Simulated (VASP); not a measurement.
All values below come from r2SCAN meta-GGA with spin-orbit coupling, VASP's PBE PAW potentials (set 64) (plane waves; VASP).

A VASP calculation is set up with these files.

**INCAR**
```
# general
SYSTEM     = TlCl
PREC       = Accurate
ENCUT      = 400   # plane-wave cut-off (eV)
LREAL      = F   # projection in real space or not
LASPH      = T

# electronic loop
EDIFF      = 1E-6
NELM       = 100   # most electronic steps
ALGO       = Normal   # blocked Davidson
LMAXMIX    = 4
LMIXTAU    = T

# smearing
ISMEAR     = 0   # Gaussian
SIGMA      = 0.05   # width (eV)

# functional
METAGGA    = R2SCAN
GGA_COMPAT = F

# spin
MAGMOM     = 6*0
LSORBIT    = T

# output
LWAVE      = F
LCHARG     = F
```

KPOINTS_OPT:
```
k-points along high-symmetry lines
8
Line-mode
Reciprocal
  0.000000   0.000000   0.000000 ! GAMMA
  0.000000   0.500000   0.000000 ! X

  0.000000   0.500000   0.000000 ! X
  0.500000   0.500000   0.000000 ! M

  0.500000   0.500000   0.000000 ! M
  0.000000   0.000000   0.000000 ! GAMMA

  0.000000   0.000000   0.000000 ! GAMMA
  0.500000   0.500000   0.500000 ! R

  0.500000   0.500000   0.500000 ! R
  0.000000   0.500000   0.000000 ! X

  0.500000   0.500000   0.500000 ! R
  0.500000   0.500000   0.000000 ! M
```

### POSCAR
```
TlCl
1
    3.8339273425    -0.0000000000     0.0000000000
    0.0000000000     3.8339273425    -0.0000000000
    0.0000000000     0.0000000000     3.8339273425
Tl Cl
1 1
Direct
  0.0000000000   0.0000000000   0.0000000000
  0.5000000000   0.5000000000   0.5000000000
```

KPOINTS:
```
K-points
0
G
  6 6 6
0 0 0
```

POTCAR, in this order: Tl_d Cl (PBE.64 set). Program: vasp_ncl.

Task: Estimate the energy per atom (σ→0), band gap (over mesh and band path).

Result: 
The energy per atom (σ→0) comes out as -30.858 eV/atom and the band gap (over mesh and band path) comes out as 2.08 eV.

File OSZICAR:
```
...
DAV:  15    -0.617165554669E+02    0.44590E-05   -0.21779E-05  1204   0.365E-02    0.302E-02
DAV:  16    -0.617165415667E+02    0.13900E-04   -0.13011E-05  1144   0.432E-02    0.900E-03
DAV:  17    -0.617165573556E+02   -0.15789E-04   -0.79682E-06  1136   0.316E-02    0.371E-03
DAV:  18    -0.617165576797E+02   -0.32404E-06   -0.41530E-07   772   0.587E-03
   1 F= -.61716558E+02 E0= -.61716558E+02  d E =-.162436E-16  mag=    -0.0000     0.0000     0.0000
       N       E                     dE             ncg
       N       E                     dE             ncg
       N       E                     dE             ncg
```

The compound is TlCl in the CsCl type structure. It was relaxed first.
